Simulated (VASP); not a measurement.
# K2TaNbO6 (P1) in VASP: relaxation of volume and atoms at fixed shape with PBEsol

Aim: the relaxation of volume and atoms at fixed shape of K2TaNbO6 with PBEsol.

Program: VASP 6.6.1. These are calculated values, not measurements. Logs are shortened: lines on timing, memory, paths and dates and some standing lists are left out, and cuts for length are marked.

## (1) The cell of the first run

The typed cell holds 40 atoms: a = 7.972 Å, b = 7.972 Å, c = 7.972 Å, α = 90.00°, β = 90.00°, γ = 90.00°.

## (2) Relaxation of volume and atoms at fixed shape, PBEsol

Contents of INCAR:

```
PREC = Accurate ; ENCUT = 700
EDIFF = 1E-7 ; ISMEAR = -1
SIGMA = 0.05 ; LREAL = Auto
LASPH = True ; NELM = 120
ALGO = Normal ; ISIF = 8
LWAVE = False ; LCHARG = False
GGA = PS ; IBRION = 2
NSW = 100 ; EDIFFG = -0.03
ISYM = -1 ; GGA_COMPAT = False
NELMIN = 4
```

Contents of KPOINTS:

```
explicit points
1
Reciprocal
  0.25000000   0.25000000   0.25000000 1
```

Contents of POSCAR:

```
K2TaNbO6
1.0
    7.9719190000      0.0000000000      0.0000000000
    0.0000000000      7.9719190000      0.0000000000
    0.0000000000      0.0000000000      7.9719190000
K Nb Ta O
8 4 4 24
Direct
    0.9994700000      0.9996400000      0.0038370000
    0.9944150000      0.0003300000      0.5022120000
    0.9977040000      0.5036800000      0.9993350000
    0.0000730000      0.4984470000      0.4998880000
    0.5015560000      0.0022150000      0.9971680000
    0.5011190000      0.0020320000      0.5007050000
    0.5019330000      0.4992410000      0.9995890000
    0.4998590000      0.5023030000      0.4976540000
    0.2480660000      0.2522870000      0.2460740000
    0.2478680000      0.2484650000      0.7564180000
    0.2488750000      0.7511820000      0.2542150000
    0.7488110000      0.7471820000      0.2488040000
    0.2542740000      0.7497130000      0.7491180000
    0.7478520000      0.2508890000      0.2515380000
    0.7484170000      0.2506140000      0.7486320000
    0.7477700000      0.7510790000      0.7529590000
    0.2451210000      0.2521060000      0.0029560000
    0.2466110000      0.2494460000      0.5052690000
    0.2511250000      0.7496400000      0.0003300000
    0.2526750000      0.7497230000      0.4928910000
    0.7519010000      0.2510710000      0.0028240000
    0.7531900000      0.2518480000      0.5048620000
    0.7557900000      0.7520660000      0.0009530000
    0.7557150000      0.7521130000      0.5038060000
    0.9980790000      0.2492820000      0.2507380000
    0.0007060000      0.2522260000      0.7537810000
    0.0031290000      0.7504800000      0.2539810000
    0.9955100000      0.7513640000      0.7464000000
    0.5007870000      0.2469520000      0.2491390000
    0.4971860000      0.2541350000      0.7462430000
    0.5023080000      0.7515900000      0.2541750000
    0.4984660000      0.7466340000      0.7505170000
    0.2494390000      0.9974990000      0.2517540000
    0.2498010000      0.0033020000      0.7499050000
    0.2530320000      0.5034750000      0.2518020000
    0.2527780000      0.4954960000      0.7513400000
    0.7523040000      0.0003030000      0.2521510000
    0.7540470000      0.9968010000      0.7511450000
    0.7516540000      0.5020980000      0.2539400000
    0.7479950000      0.5007410000      0.7518200000
```

Potentials or basis: VASP PAW PBE potentials, release 64 (K_sv, Nb_sv, Ta_pv, O).

Command:

```sh
$ cat potpaw_PBE.64/K_sv/POTCAR potpaw_PBE.64/Nb_sv/POTCAR potpaw_PBE.64/Ta_pv/POTCAR potpaw_PBE.64/O/POTCAR > POTCAR
$ mpirun -np 1 vasp_std > vasp.out
```

OUTCAR:

```text
PREC = Accurate
   ENCUT = 700
   EDIFF = 1E-7
   ISMEAR = -1
   LREAL = Auto
   LASPH = True
   NELM = 120
   ISIF = 8
   GGA = PS
   IBRION = 2
   NSW = 100
   EDIFFG = -0.03
   ISYM = -1
   NELMIN = 4

 ion  position               nearest neighbor table
   1  0.999  1.000  0.004-  23 2.77  37 2.79  25 2.80  33 2.81  17 2.81  38 2.81  21 2.81  27 2.81
                            19 2.83  26 2.83  34 2.84  28 2.85   9 3.42  10 3.43  14 3.45  16 3.46
   2  0.994  0.000  0.502-  24 2.75  38 2.76  37 2.77  22 2.78  28 2.78  27 2.81  25 2.82  18 2.83
                            34 2.84  26 2.84  33 2.85  20 2.87  15 3.42  16 3.44  14 3.44  13 3.49
   3  0.998  0.504  0.999-  23 2.76  26 2.80  40 2.80  21 2.81  17 2.81  19 2.82  28 2.82  39 2.82
                            27 2.83  36 2.84  25 2.85  35 2.86  12 3.41  16 3.42  13 3.47  15 3.47
   4  0.000  0.498  0.500-  22 2.78  39 2.79  18 2.79  27 2.81  24 2.81  25 2.81  28 2.82  26 2.82
                            35 2.82  20 2.84  40 2.84  36 2.84  14 3.44  15 3.44  13 3.47  16 3.49
   5  0.502  0.002  0.997-  29 2.80  38 2.81  34 2.81  21 2.81  32 2.83  30 2.83  19 2.84  23 2.84
                            37 2.85  17 2.85  33 2.86  31 2.86  10 3.41  16 3.41  15 3.42  13 3.44
   6  0.501  0.002  0.501-  29 2.80  31 2.80  30 2.81  37 2.82  34 2.82  33 2.82  20 2.82  22 2.83
                            18 2.83  38 2.84  24 2.84  32 2.85  15 3.42  14 3.43  13 3.44  16 3.45
   7  0.502  0.499  1.000-  40 2.78  32 2.80  36 2.80  21 2.81  30 2.81  35 2.83  19 2.83  29 2.83
                            17 2.84  39 2.84  23 2.86  31 2.86  12 3.42  16 3.43  15 3.43  14 3.43
   8  0.500  0.502  0.498-  35 2.78  31 2.78  20 2.79  39 2.79  30 2.80  32 2.80  36 2.82  40 2.83
                            22 2.84  29 2.84  24 2.85  18 2.85  12 3.42  11 3.42  13 3.43  14 3.43
   9  0.248  0.252  0.246-  17 1.94  25 1.99  35 2.00  29 2.02  33 2.03  18 2.07   1 3.42
  10  0.248  0.248  0.756-  34 1.96  17 1.97  36 1.97  26 1.97  30 1.99  18 2.00   5 3.41   1 3.43

  11  0.249  0.751  0.254-  20 1.90  27 1.96  33 1.96  35 1.98  31 2.02  19 2.02   8 3.42
  12  0.749  0.747  0.249-  39 1.95  31 1.97  23 1.98  37 2.02  27 2.03  24 2.03   3 3.41   8 3.42
                             7 3.42
  13  0.254  0.750  0.749-  32 1.95  19 2.00  34 2.02  36 2.03  20 2.04  28 2.06   8 3.43   6 3.44
                             5 3.44   7 3.45   3 3.47   4 3.47   2 3.49   1 3.50
  14  0.748  0.251  0.252-  29 1.97  21 1.98  25 1.99  37 2.00  39 2.00  22 2.02   6 3.43   8 3.43
                             7 3.43   2 3.44   4 3.44   5 3.45   1 3.45   3 3.47
  15  0.748  0.251  0.749-  22 1.94  40 1.99  30 2.00  26 2.01  38 2.02  21 2.03   2 3.42   5 3.42
                             6 3.42   7 3.43   4 3.44   8 3.46   3 3.47   1 3.49
  16  0.748  0.751  0.753-  38 1.96  28 1.98  23 1.98  24 1.99  32 1.99  40 2.00   5 3.41   3 3.42
                             7 3.43   2 3.44   6 3.45   1 3.46   8 3.46   4 3.49
  17  0.245  0.252  0.003-   9 1.94  10 1.97   1 2.81   3 2.81   7 2.84   5 2.85
  18  0.247  0.249  0.505-  10 2.00   9 2.07   4 2.79   2 2.83   6 2.83   8 2.85
  19  0.251  0.750  0.000-  13 2.00  11 2.02   3 2.82   7 2.83   1 2.83   5 2.84
  20  0.253  0.750  0.493-  11 1.90  13 2.04   8 2.79   6 2.82   4 2.84   2 2.87
  21  0.752  0.251  0.003-  14 1.98  15 2.03   7 2.81   3 2.81   1 2.81   5 2.81
  22  0.753  0.252  0.505-  15 1.94  14 2.02   2 2.78   4 2.78   6 2.83   8 2.84
[... 16 lines left out ...]
  39  0.752  0.502  0.254-  12 1.95  14 2.00   4 2.79   8 2.79   3 2.82   7 2.84
  40  0.748  0.501  0.752-  15 1.99  16 2.00   7 2.78   3 2.80   8 2.83   4 2.84

IMPORTANT INFORMATION: All symmetrisations will be switched off!
NOSYMM: (Re-)initialisation of all symmetry stuff for point group C_1.

----------------------------------------------------------------------------------------

                                     Primitive cell

  volume of cell :     506.6274

  direct lattice vectors                    reciprocal lattice vectors
     7.971919000  0.000000000  0.000000000     0.125440311  0.000000000  0.000000000
     0.000000000  7.971919000  0.000000000     0.000000000  0.125440311  0.000000000
     0.000000000  0.000000000  7.971919000     0.000000000  0.000000000  0.125440311

  length of vectors
     7.971919000  7.971919000  7.971919000     0.125440311  0.125440311  0.125440311

  position of ions in fractional coordinates (direct lattice)
     0.999470000  0.999640000  0.003837000
     0.994415000  0.000330000  0.502212000
     0.997704000  0.503680000  0.999335000
     0.000073000  0.498447000  0.499888000
     0.501556000  0.002215000  0.997168000
     0.501119000  0.002032000  0.500705000
[... 32 lines left out ...]
     0.751654000  0.502098000  0.253940000
     0.747995000  0.500741000  0.751820000

  ion indices of the primitive-cell ions
   primitive index   ion index
                 1           1
                 2           2
                 3           3
                 4           4
                 5           5
                 6           6
[... 32 lines left out ...]
                39          39
                40          40

----------------------------------------------------------------------------------------

 KPOINTS: explicit points

Read explicit list of k-points.

 Found      1 k-points:

 Following reciprocal coordinates:
            Coordinates               Weight
  0.250000  0.250000  0.250000      1.000000
   k-points           NKPTS =      1   k-points in BZ     NKDIM =      1   number of bands    NBANDS=    187
   number of dos      NEDOS =    301   number of ions     NIONS =     40
   total plane-waves  NPLWV = 343000
   dimension x,y,z NGX =    70 NGY =   70 NGZ =   70
   dimension x,y,z NGXF=   140 NGYF=  140 NGZF=  140
   ions per type =               8   4   4  24
   NGX,Y,Z   is equivalent  to a cutoff of  14.60, 14.60, 14.60 a.u.
   NGXF,Y,Z  is equivalent  to a cutoff of  29.20, 29.20, 29.20 a.u.
 SYSTEM =  unknown system
   PREC   = accura    normal or accurate (medium, high low for compatibility)
   ISTART =      0    job   : 0-new  1-cont  2-samecut
   ICHARG =      2    charge: 1-file 2-atom 10-const
   ISPIN  =      1    spin polarized calculation?
   LNONCOLLINEAR =      F non collinear calculations
   LSORBIT =      F    spin-orbit coupling
   LASPH  =      T    aspherical Exc in radial PAW
   ENCUT  =  700.0 eV  51.45 Ry    7.17 a.u.  17.20 17.20 17.20*2*pi/ulx,y,z
   NELM   =    120;   NELMIN=  4; NELMDL= -5     # of ELM steps
   EDIFF  = 0.1E-06   stopping-criterion for ELM
   LREAL  =      T    real-space projection
   EDIFFG = -.3E-01   stopping-criterion for IOM
   NSW    =    100    number of steps for IOM
   IBRION =      2    ionic relax: 0-MD 1-quasi-New 2-CG
   NFREE  =      1    steps in history (QN), initial steepest desc. (CG)
   ISIF   =      8    stress and relaxation
   ISYM   =     -1    0-nonsym 1-usesym 2-fastsym
   POTIM  = 0.5000    time-step for ionic-motion
   TEBEG  =    0.0;   TEEND  =   0.0 temperature during run
   PSTRESS=    0.0 pullay stress
   NELECT =     312.0000    total number of electrons
   NUPDOWN=      -1.0000    fix difference up-down
   EMIN   =  10.00;   EMAX   =-10.00  energy-range for DOS
   EFERMI =   0.00;   METHOD = LEGACY
   ISMEAR =    -1;   SIGMA  =   0.05  broadening in eV -4-tet -1-fermi 0-gaus
   EFERMI_NEDOS =   21; number of points for ismear=-14 and -15
   IALGO  =     38    algorithm
   IMIX   =      4    mixing-type and parameters
     AMIX     =   0.40;   BMIX     =  1.00
     AMIX_MAG =   1.60;   BMIX_MAG =  1.00
  volume/ion in A,a.u.               =      12.67        85.47
  Fermi-wavevector in a.u.,A,eV,Ry     =   1.392826  2.632059 26.394811  1.939964
  Thomas-Fermi vector in A             =   2.516531
   LORBIT       =      0    0 simple, 1 ext, 2 COOP (PROOUT), +10 PAW based schemes
   GGA     = PS    functional components
   LHFCALC =     F    Hartree Fock is set to
   AEXX    =    0.0000 exact exchange contribution
   IVDW    =     0    specifies the selected vdW correction
   LEPSILON=     F    determine dielectric tensor
   LRPA    =     F    only Hartree local field effects (RPA)
 conjugate gradient relaxation of ions
 non-spin polarized calculation
  energy-cutoff  :      700.00
  volume of cell :      506.63
 maximum number of plane-waves:     21326
 NGX is ok and might be reduce to    70
   NGX = 35   NGY = 35   NGZ = 35

--------------------------------------- Ionic step        1  -------------------------------------------

 number of electron     312.0000013 magnetization

 Free energy of the ion-electron system (eV)
  ---------------------------------------------------
  ext. energy  EPLUGINS =         0.00000000
  ---------------------------------------------------
  free energy    TOTEN  =      -334.38045250 eV

  energy without entropy =     -334.38045250  energy(sigma->0) =     -334.38045250

------------------------ aborting loop because EDIFF is reached ----------------------------------------

  FORCE on cell =-STRESS in cart. coord.  units (eV):
  Direction    XX          YY          ZZ          XY          YZ          ZX
  --------------------------------------------------------------------------------------
  -------------------------------------------------------------------------------------
  Total        1.2284583      0.9469441      2.0864087     -1.6275070     -1.6372090     -1.6082805
  in kB        3.8849227      2.9946516      6.5981370     -5.1468892     -5.1775711     -5.0860865
  external PRESSURE =       4.4925704 kB  Pullay stress =       0.0000000 kB
[... 203 lines left out ...]
  FREE ENERGIE OF THE ION-ELECTRON SYSTEM (eV)
  ---------------------------------------------------
  free  energy   TOTEN  =      -334.7370257960 eV

  energy  without entropy=     -334.7370257960  energy(sigma->0) =     -334.73702580

[... ionic steps 4 to 33 ...]

--------------------------------------- Ionic step       34  -------------------------------------------

 number of electron     312.0000056 magnetization

------------------------ aborting loop because EDIFF is reached ----------------------------------------
[... 143 lines left out ...]
--------------------------------------- Ionic step       36  -------------------------------------------

 number of electron     312.0000057 magnetization

 Free energy of the ion-electron system (eV)
  ---------------------------------------------------
  ext. energy  EPLUGINS =         0.00000000
  ---------------------------------------------------
  free energy    TOTEN  =      -334.87668503 eV

  energy without entropy =     -334.87668503  energy(sigma->0) =     -334.87668503

 E-fermi :   3.6271     XC(G=0): -11.1013

 val. band max:        2.2362589938   @ k =   0.2500   0.2500   0.2500
 cond. band min:       5.1617560932   @ k =   0.2500   0.2500   0.2500
 fundamental gap:      2.9254970994
 Fermi energy:         3.6271257924

 k-point     1 :       0.2500    0.2500    0.2500
  band No.  band energies     occupation
      1     -52.2282      2.00000
      2     -52.2248      2.00000
      3     -52.1987      2.00000
      4     -52.1959      2.00000
      5     -31.6751      2.00000
      6     -31.6668      2.00000
[... 160 lines left out ...]
    167       6.7996      0.00000
    168       6.8151      0.00000
 [bands above 168 left out]

------------------------ aborting loop because EDIFF is reached ----------------------------------------

  FORCE on cell =-STRESS in cart. coord.  units (eV):
  Direction    XX          YY          ZZ          XY          YZ          ZX
  --------------------------------------------------------------------------------------
  -------------------------------------------------------------------------------------
  Total        0.0662796     -0.0892848      0.0427324     -1.2085478     -1.2061767     -1.2486627
  in kB        0.2084334     -0.2807793      0.1343832     -3.8005938     -3.7931371     -3.9267455
  external PRESSURE =       0.0206791 kB  Pullay stress =       0.0000000 kB
[... 55 lines left out ...]
  FREE ENERGIE OF THE ION-ELECTRON SYSTEM (eV)
  ---------------------------------------------------
  free  energy   TOTEN  =      -334.8766850276 eV

  energy  without entropy=     -334.8766850276  energy(sigma->0) =     -334.87668503

 reached required accuracy - stopping structural energy minimisation
```

It took 75 min on 1 thread of Intel Xeon 6975P-C (Granite Rapids), shared host; peak memory 0.88 GiB.

What came out:

* Free energy: -334.8767 eV
* Relaxed volume: 12.74 Å³/atom
* Relaxed cell: a = 7.987 Å, b = 7.987 Å, c = 7.987 Å, α = 90.00°, β = 90.00°, γ = 90.00°
* Space group after relaxing (to 0.1 Å): Cc (No. 9)
* Energy gained by relaxing: 12.4 meV/atom
* Ionic steps: 36
* Pressure after relaxing: 0.0 GPa
* Largest force after relaxing: 0.021 eV/Å
* Band gap on the k mesh: 2.93 eV

Forces in eV/Å, atoms in the order of the input:
```
K    0.002  0.008  0.001
K    0.005  0.006 -0.001
K    0.005  0.003  0.005
K    0.002  0.007  0.001
K   -0.006  0.007  0.009
K   -0.002  0.004  0.002
K   -0.003  0.006  0.005
K   -0.003  0.002  0.006
Nb   0.016 -0.006 -0.006
Nb   0.003 -0.002  0.007
Nb  -0.004 -0.005 -0.013
Nb  -0.002 -0.004 -0.010
Ta   0.001  0.004  0.002
Ta  -0.002 -0.014  0.004
Ta  -0.002 -0.006 -0.002
Ta   0.006  0.003  0.004
O   -0.005  0.000 -0.010
O   -0.009 -0.002 -0.018
O    0.001 -0.004 -0.003
O    0.004 -0.007  0.003
O   -0.013  0.003  0.005
O   -0.006  0.002  0.007
O    0.004  0.000 -0.004
O    0.001  0.000 -0.003
O    0.000  0.008  0.006
O   -0.006  0.004  0.005
O    0.013  0.001  0.001
O    0.004 -0.004 -0.003
O    0.004  0.001  0.002
O    0.002 -0.006  0.000
O    0.009  0.005  0.003
O    0.007  0.001  0.003
O   -0.009 -0.005  0.002
O   -0.003 -0.008  0.002
O   -0.001 -0.005  0.001
O   -0.007  0.003 -0.003
O    0.000  0.003 -0.003
O   -0.003  0.001 -0.005
O   -0.001 -0.004 -0.001
O   -0.001  0.002 -0.002
```

Stress tensor (GPa, compression positive):
```
 0.02 -0.38 -0.39
-0.38 -0.03 -0.38
-0.39 -0.38  0.01
```

The path:
| step | energy change (eV) | largest force (eV/Å) | pressure (GPa) | volume (Å³) |
| --- | --- | --- | --- | --- |
| 1 | 0.0000 | 1.8961 | 0.45 | 506.63 |
| 2 | 0.0276 | 2.1405 | -0.47 | 509.24 |
| 3 | -0.3566 | 0.4951 | -0.26 | 507.90 |
| 4 | -0.4030 | 0.2512 | 0.18 | 506.65 |
| 5 | -0.4093 | 0.2588 | 0.44 | 505.99 |
| 6 | -0.4213 | 0.2587 | -0.29 | 507.86 |
| 7 | -0.4229 | 0.1884 | -0.11 | 507.38 |
| 8 | -0.4311 | 0.1168 | -0.09 | 507.36 |
| 9 | -0.4339 | 0.1632 | -0.07 | 507.33 |
| 10 | -0.4379 | 0.1017 | 0.09 | 506.97 |
| 11 | -0.4380 | 0.0983 | 0.08 | 506.99 |
| 12 | -0.4409 | 0.0927 | 0.01 | 507.25 |
| 13 | -0.4439 | 0.1465 | -0.12 | 507.76 |
| 14 | -0.4460 | 0.1213 | -0.08 | 507.74 |
| 15 | -0.4501 | 0.1552 | 0.06 | 507.66 |
| 16 | -0.4439 | 0.3295 | 0.41 | 507.51 |
| 17 | -0.4506 | 0.1761 | 0.12 | 507.63 |
| 18 | -0.4536 | 0.1821 | 0.11 | 507.80 |
| 19 | -0.4605 | 0.2566 | 0.09 | 508.31 |
| 20 | -0.4540 | 0.5702 | 0.18 | 509.33 |
| 21 | -0.4621 | 0.3228 | 0.10 | 508.57 |
| 22 | -0.4708 | 0.2503 | -0.05 | 509.09 |
| 23 | -0.4758 | 0.2455 | -0.20 | 509.76 |
| 24 | -0.4834 | 0.1449 | -0.01 | 509.38 |
| 25 | -0.4851 | 0.1944 | 0.14 | 509.11 |
| 26 | -0.4893 | 0.1182 | 0.01 | 509.48 |
| 27 | -0.4898 | 0.1549 | -0.05 | 509.64 |
| 28 | -0.4925 | 0.0850 | -0.03 | 509.62 |
| 29 | -0.4928 | 0.1204 | -0.02 | 509.61 |
| 30 | -0.4946 | 0.0517 | 0.03 | 509.50 |
| 31 | -0.4946 | 0.0575 | 0.03 | 509.49 |
| 32 | -0.4954 | 0.0325 | -0.02 | 509.61 |
| 33 | -0.4955 | 0.0413 | -0.05 | 509.66 |
| 34 | -0.4960 | 0.0315 | 0.02 | 509.47 |
| 35 | -0.4960 | 0.0338 | 0.02 | 509.45 |
| 36 | -0.4962 | 0.0207 | 0.00 | 509.48 |

Final structure:
```
CELL_PARAMETERS angstrom
7.98683 0.00000 0.00000
0.00000 7.98683 0.00000
0.00000 0.00000 7.98683
ATOMIC_POSITIONS crystal
K 0.99803 0.99802 0.99929
K 0.99810 0.99794 0.49845
K 0.99837 0.49829 0.99873
K 0.99850 0.49867 0.49890
K 0.49834 0.99870 0.99912
K 0.49835 0.99857 0.49860
K 0.49765 0.49794 0.99902
K 0.49798 0.49867 0.49887
Nb 0.24525 0.24175 0.24180
Nb 0.24487 0.24530 0.74171
Nb 0.24086 0.74181 0.24634
Nb 0.74080 0.74550 0.24563
Ta 0.24860 0.74569 0.74663
Ta 0.74565 0.24592 0.24952
Ta 0.74524 0.24871 0.74951
Ta 0.74852 0.74868 0.74593
O 0.25269 0.25359 0.00463
O 0.25300 0.25370 0.50459
O 0.25243 0.75369 0.00409
O 0.25212 0.75370 0.50358
O 0.75317 0.25212 0.00276
O 0.75278 0.25215 0.50274
O 0.75205 0.75209 0.00344
O 0.75235 0.75203 0.50296
O 0.00325 0.25316 0.25342
O 0.00277 0.25203 0.75310
O 0.00337 0.75363 0.25329
O 0.00184 0.75223 0.75359
O 0.50280 0.25366 0.25318
O 0.50231 0.25215 0.75346
O 0.50335 0.75321 0.25343
O 0.50182 0.75214 0.75322
O 0.25356 0.00432 0.25410
O 0.25198 0.00326 0.75396
O 0.25285 0.50434 0.25420
O 0.25191 0.50279 0.75407
O 0.75276 0.00267 0.25268
O 0.75196 0.00185 0.75284
O 0.75318 0.50316 0.25271
O 0.75198 0.50186 0.75280
```

Caveat: the PAW data sets were made with another functional, which shifts forces and pressure a little; spin-orbit coupling is left out, which moves the levels of the heavy elements; a shifted mesh leaves out Γ, where band edges can lie.
